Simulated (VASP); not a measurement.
Here is the system:

```xyz
2
Lattice="0.0000 2.2339 2.2339 2.2339 0.0000 2.2339 2.2339 2.2339 0.0000" Properties=species:S:1:pos:R:3 pbc="T T T"
Ta     0.0000     0.0000     0.0000
C      2.2339     2.2339     2.2339
```

The numbers are results of r2SCAN meta-GGA, VASP's PBE PAW potentials (set 64) (plane waves; VASP), not measurements. Settings: 520 eV cut-off, 16×16×16 Γ-centred mesh, tetrahedra with Blöchl corrections, potentials Ta_pv C.

Unless said otherwise, spin-orbit coupling is left out, though it shifts the bands of the heavy elements here.

What does the run give for the energy per atom (σ→0), band gap (over mesh and band path) with the smallest direct gap where there is one?

```
Item                                                                  Result
----------------------------------  ----------------------------------------
band gap (over mesh and band path)  none (metal, semimetal or under 0.01 eV)
energy per atom (σ→0)                                        -29.929 eV/atom
```

The structure was generated: TaC was put into the rock salt type (Fm-3m), which need not be its known phase. It was relaxed first, which changed the volume by -41 %. The electron count is odd and the run is not spin-polarised, which forces a metal.
